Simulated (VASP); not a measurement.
Cost and result of VASP (PAW) for the band gap of BaS (rock salt). Gaps are without spin-orbit coupling. Each level names its cell: its own relaxed one, PBE's, or the starting one. A gap is the smallest over the k-mesh and a band path; hybrids may have named points in place of the path, and GW has the mesh alone. The cost counts the self-consistent run with its band path or extra points (for GW, with the PBE run and the diagonalisation ahead of it), each on the mesh and cut-off of its row, so the ratios hold those differences too. With PBE it took about 30 core-seconds. The timings are rough (shared machines, no repeats); factors under 2 mean little.

Unless said otherwise, spin-orbit coupling is left out, though it shifts the bands of the heavy elements here.

```tsv
level	k-mesh	cut-off (eV)	band gap (eV)	cost over PBE
LDA (own cell)	8×8×8	520	1.83	within a factor of 2
PBE (own cell)	8×8×8	520	2.16	reference
PBEsol (own cell)	8×8×8	520	1.96	within a factor of 2
SCAN (own cell)	8×8×8	520	2.50	about 4 times
r2SCAN (own cell)	8×8×8	520	?	?
```

Question: Some entries are withheld; supply them.

Answer: 
- r2SCAN (own cell), band gap (eV): 2.51
- r2SCAN (own cell), cost over PBE: about 5 times

Left out are levels that failed, ran on another kind of processor or have no fit band path; at most nine are shown.

The compound is BaS in the rock salt structure.
